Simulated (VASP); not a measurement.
OSZICAR of a VASP run for the elastic constants of LuHg (space group Pm-3m) by finite displacements and strains (IBRION = 6, ISIF = 3):

File OSZICAR:
```
...
DAV:  15    -0.658985895826E+01   -0.36577E-07   -0.22583E-09  1128   0.846E-04
   6 F= -.65898590E+01 E0= -.65896019E+01  d E =-.771145E-03
       N       E                     dE             d eps       ncg     rms          rms(c)
DAV:   1    -0.680914249195E+01   -0.21928E+00   -0.54198E+00  2906   0.376E+01    0.353E+00
DAV:   2    -0.662170489956E+01    0.18744E+00   -0.57850E-01  3072   0.934E+00    0.116E+00
DAV:   3    -0.659656509889E+01    0.25140E-01   -0.40058E-02  3364   0.250E+00    0.722E-01
DAV:   4    -0.658955447367E+01    0.70106E-02   -0.20150E-02  3578   0.223E+00    0.223E-01
DAV:   5    -0.658944489944E+01    0.10957E-03   -0.13018E-03  3364   0.457E-01    0.150E-01
DAV:   6    -0.658944765759E+01   -0.27582E-05   -0.18892E-04  3192   0.145E-01    0.248E-02
DAV:   7    -0.658944629994E+01    0.13577E-05   -0.11304E-05  3142   0.372E-02    0.131E-02
DAV:   8    -0.658944580715E+01    0.49279E-06   -0.13637E-06  3032   0.214E-02    0.237E-03
DAV:   9    -0.658944575564E+01    0.51513E-07   -0.20286E-07  1680   0.758E-03
   7 F= -.65894458E+01 E0= -.65891989E+01  d E =-.740665E-03
       N       E                     dE             d eps       ncg     rms          rms(c)
DAV:   1    -0.666097317458E+01   -0.71527E-01   -0.23096E+00  8512   0.212E+01    0.200E+00
DAV:   2    -0.660487182538E+01    0.56101E-01   -0.15129E-01  9114   0.479E+00    0.723E-01
DAV:   3    -0.659455057498E+01    0.10321E-01   -0.13377E-02  9472   0.143E+00    0.455E-01
DAV:   4    -0.659196330572E+01    0.25873E-02   -0.62475E-03  9990   0.115E+00    0.124E-01
DAV:   5    -0.659196257959E+01    0.72613E-06   -0.64482E-04  9274   0.302E-01    0.620E-02
DAV:   6    -0.659194419271E+01    0.18387E-04   -0.10092E-04  8444   0.122E-01    0.987E-03
DAV:   7    -0.659194377540E+01    0.41731E-06   -0.27871E-06  9514   0.218E-02    0.588E-03
DAV:   8    -0.659194364820E+01    0.12720E-06   -0.10208E-06  9556   0.137E-02    0.143E-03
DAV:   9    -0.659194363363E+01    0.14565E-07   -0.35414E-08  3206   0.235E-03
   8 F= -.65919436E+01 E0= -.65918759E+01  d E =-.203252E-03
       N       E                     dE             d eps       ncg     rms          rms(c)
DAV:   1    -0.664634821259E+01   -0.54405E-01   -0.14694E+00  9314   0.124E+01    0.121E+00
DAV:   2    -0.660878221680E+01    0.37566E-01   -0.35496E-02  8704   0.207E+00    0.640E-01
DAV:   3    -0.659170666296E+01    0.17076E-01   -0.36464E-02  9766   0.172E+00    0.178E-01
DAV:   4    -0.659193855270E+01   -0.23189E-03   -0.22849E-03  5934   0.524E-01    0.115E-01
DAV:   5    -0.659194376943E+01   -0.52167E-05   -0.69205E-05 10672   0.111E-01    0.132E-02
DAV:   6    -0.659194361364E+01    0.15578E-06   -0.12097E-06  7552   0.113E-02    0.309E-03
DAV:   7    -0.659194363589E+01   -0.22244E-07   -0.53516E-08  4290   0.430E-03
   9 F= -.65919436E+01 E0= -.65918759E+01  d E =-.203254E-03
       N       E                     dE             d eps       ncg     rms          rms(c)
DAV:   1    -0.661781579781E+01   -0.25872E-01   -0.13255E+00  9004   0.123E+01    0.778E-01
DAV:   2    -0.660129367373E+01    0.16522E-01   -0.20267E-02  8320   0.161E+00    0.426E-01
DAV:   3    -0.659188669941E+01    0.94070E-02   -0.17792E-02  9276   0.129E+00    0.116E-01
DAV:   4    -0.659192265629E+01   -0.35957E-04   -0.16813E-03  7660   0.444E-01    0.717E-02
DAV:   5    -0.659193766332E+01   -0.15007E-04   -0.16658E-04 10632   0.137E-01    0.929E-03
DAV:   6    -0.659194227092E+01   -0.46076E-05   -0.11601E-05  7090   0.385E-02    0.342E-03
DAV:   7    -0.659194358912E+01   -0.13182E-05   -0.34226E-07  6872   0.740E-03    0.261E-04
DAV:   8    -0.659194361627E+01   -0.27152E-07   -0.20334E-08  3334   0.300E-03
  10 F= -.65919436E+01 E0= -.65918759E+01  d E =-.203237E-03
       N       E                     dE             d eps       ncg     rms          rms(c)
DAV:   1    -0.664633472757E+01   -0.54391E-01   -0.15069E+00  9406   0.127E+01    0.121E+00
DAV:   2    -0.660878667050E+01    0.37548E-01   -0.35468E-02  8754   0.210E+00    0.641E-01
DAV:   3    -0.659170837523E+01    0.17078E-01   -0.36727E-02  9758   0.171E+00    0.180E-01
DAV:   4    -0.659193856381E+01   -0.23019E-03   -0.22627E-03  5896   0.523E-01    0.117E-01
DAV:   5    -0.659194375199E+01   -0.51882E-05   -0.70518E-05 10808   0.115E-01    0.116E-02
DAV:   6    -0.659194361565E+01    0.13635E-06   -0.10932E-06  7608   0.106E-02    0.292E-03
DAV:   7    -0.659194363473E+01   -0.19086E-07   -0.49317E-08  4520   0.383E-03
  11 F= -.65919436E+01 E0= -.65918759E+01  d E =-.203242E-03
       N       E                     dE             d eps       ncg     rms          rms(c)
DAV:   1    -0.663190672635E+01   -0.39963E-01   -0.13227E+00  9350   0.120E+01    0.767E-01
DAV:   2    -0.661049957198E+01    0.21407E-01   -0.19384E-02  8376   0.161E+00    0.425E-01
DAV:   3    -0.659366394928E+01    0.16836E-01   -0.18352E-02  9402   0.131E+00    0.111E-01
DAV:   4    -0.659284144556E+01    0.82250E-03   -0.16197E-03  7574   0.439E-01    0.711E-02
DAV:   5    -0.659201179497E+01    0.82965E-03   -0.16304E-04 10746   0.135E-01    0.977E-03
DAV:   6    -0.659195713586E+01    0.54659E-04   -0.11196E-05  7044   0.380E-02    0.488E-03
DAV:   7    -0.659194445059E+01    0.12685E-04   -0.36320E-07  6990   0.773E-03    0.335E-04
DAV:   8    -0.659194413349E+01    0.31710E-06   -0.21566E-08  3406   0.359E-03    0.189E-04
DAV:   9    -0.659194374465E+01    0.38884E-06   -0.94063E-09  3530   0.215E-03    0.937E-05
DAV:  10    -0.659194362590E+01    0.11874E-06   -0.48023E-09  3188   0.199E-03    0.324E-05
DAV:  11    -0.659194364043E+01   -0.14531E-07   -0.33091E-09  3296   0.130E-03
  12 F= -.65919436E+01 E0= -.65918759E+01  d E =-.203238E-03
       N       E                     dE             d eps       ncg     rms          rms(c)
DAV:   1    -0.664630474185E+01   -0.54361E-01   -0.15148E+00  9290   0.128E+01    0.121E+00
DAV:   2    -0.660879784133E+01    0.37507E-01   -0.35590E-02  8666   0.209E+00    0.641E-01
DAV:   3    -0.659170764947E+01    0.17090E-01   -0.36785E-02  9718   0.172E+00    0.179E-01
DAV:   4    -0.659193889038E+01   -0.23124E-03   -0.22738E-03  6016   0.524E-01    0.116E-01
DAV:   5    -0.659194370588E+01   -0.48155E-05   -0.67135E-05 10658   0.114E-01    0.128E-02
DAV:   6    -0.659194361825E+01    0.87630E-07   -0.13267E-06  7604   0.111E-02    0.290E-03
DAV:   7    -0.659194363535E+01   -0.17099E-07   -0.46696E-08  4420   0.388E-03
  13 F= -.65919436E+01 E0= -.65918759E+01  d E =-.203249E-03
       N       E                     dE             d eps       ncg     rms          rms(c)
DAV:   1    -0.662353532237E+01   -0.31592E-01   -0.24953E+00  3084   0.134E+01    0.461E-01
DAV:   2    -0.661084459701E+01    0.12691E-01   -0.22837E-02  3078   0.151E+00    0.290E-01
DAV:   3    -0.659376400913E+01    0.17081E-01   -0.11014E-02  3546   0.101E+00    0.398E-02
DAV:   4    -0.659316620928E+01    0.59780E-03   -0.89390E-04  2554   0.318E-01    0.256E-02
DAV:   5    -0.659305780580E+01    0.10840E-03   -0.38918E-05  3584   0.686E-02    0.681E-03
DAV:   6    -0.659303587224E+01    0.21934E-04   -0.68626E-07  2570   0.770E-03    0.320E-03
DAV:   7    -0.659302900492E+01    0.68673E-05   -0.42457E-07  2718   0.772E-03    0.415E-04
DAV:   8    -0.659302909907E+01   -0.94159E-07   -0.21233E-08  1284   0.252E-03
  14 F= -.65930291E+01 E0= -.65930790E+01  d E =0.149800E-03
       N       E                     dE             d eps       ncg     rms          rms(c)
DAV:   1    -0.658680399734E+01    0.62250E-02   -0.53838E+00  2100   0.142E+01    0.218E-01
DAV:   2    -0.659322220652E+01   -0.64182E-02   -0.64894E-02  3676   0.246E+00    0.155E-01
DAV:   3    -0.659311548626E+01    0.10672E-03   -0.19277E-04  2136   0.106E-01    0.114E-01
DAV:   4    -0.659303302846E+01    0.82458E-04   -0.44204E-04  2486   0.164E-01    0.172E-02
DAV:   5    -0.659302912049E+01    0.39080E-05   -0.26799E-05  2522   0.410E-02    0.688E-03
DAV:   6    -0.659302874862E+01    0.37188E-06   -0.18713E-06  3074   0.136E-02    0.296E-03
DAV:   7    -0.659302871550E+01    0.33114E-07   -0.11062E-07  1260   0.770E-03
  15 F= -.65930287E+01 E0= -.65930787E+01  d E =0.149821E-03
       N       E                     dE             d eps       ncg     rms          rms(c)
DAV:   1    -0.658722445242E+01    0.58043E-02   -0.22901E+00  2846   0.263E+01    0.141E-01
DAV:   2    -0.659293612421E+01   -0.57117E-02   -0.58028E-02  2668   0.208E+00    0.632E-02
DAV:   3    -0.659304880762E+01   -0.11268E-03   -0.16603E-03  3770   0.336E-01    0.554E-02
DAV:   4    -0.659303061350E+01    0.18194E-04   -0.79655E-05  3214   0.175E-01    0.244E-02
DAV:   5    -0.659302782755E+01    0.27860E-05   -0.17758E-05  3024   0.888E-02    0.433E-03
DAV:   6    -0.659302778261E+01    0.44945E-07   -0.87787E-07  3232   0.283E-02
  16 F= -.65930278E+01 E0= -.65930777E+01  d E =0.149793E-03
       N       E                     dE             d eps       ncg     rms          rms(c)
DAV:   1    -0.658578060668E+01    0.72472E-02   -0.14335E+00  2584   0.388E+01    0.319E-01
DAV:   2    -0.659285494224E+01   -0.70743E-02   -0.71910E-02  2382   0.184E+00    0.124E-01
DAV:   3    -0.659303076033E+01   -0.17582E-03   -0.25572E-03  3844   0.518E-01    0.622E-02
DAV:   4    -0.659302620392E+01    0.45564E-05   -0.56791E-05  3402   0.225E-01    0.222E-02
DAV:   5    -0.659302791202E+01   -0.17081E-05   -0.37470E-06  4054   0.312E-02    0.249E-03
DAV:   6    -0.659302780137E+01    0.11066E-06   -0.24760E-07  2040   0.198E-02    0.132E-03
DAV:   7    -0.659302777860E+01    0.22770E-07   -0.36506E-08  1230   0.738E-03
  17 F= -.65930278E+01 E0= -.65930777E+01  d E =0.149799E-03
```

Question: Which electronic solver shows in the log?

Answer: It is blocked Davidson (ALGO = Normal, or the opening steps of other solvers). The INCAR had ALGO = Normal.

Question: Can the final energy be trusted as converged?

Answer: The electronic steps converged, but the last energy belongs to the unstrained cell with one atom slightly displaced, not to the relaxed crystal: the numbered steps are displacements and strains, not a relaxation. The run used EDIFF = 1E-7, NELM = 100 (PBEsol GGA, plane waves, VASP's PBE PAW potentials (set 64)).

The structure comes from a measured LuHg entry (Pm-3m) of the Crystallography Open Database, whose conditions weren't checked. It was relaxed first. The electron count is odd and the run is not spin-polarised, which forces a metal.
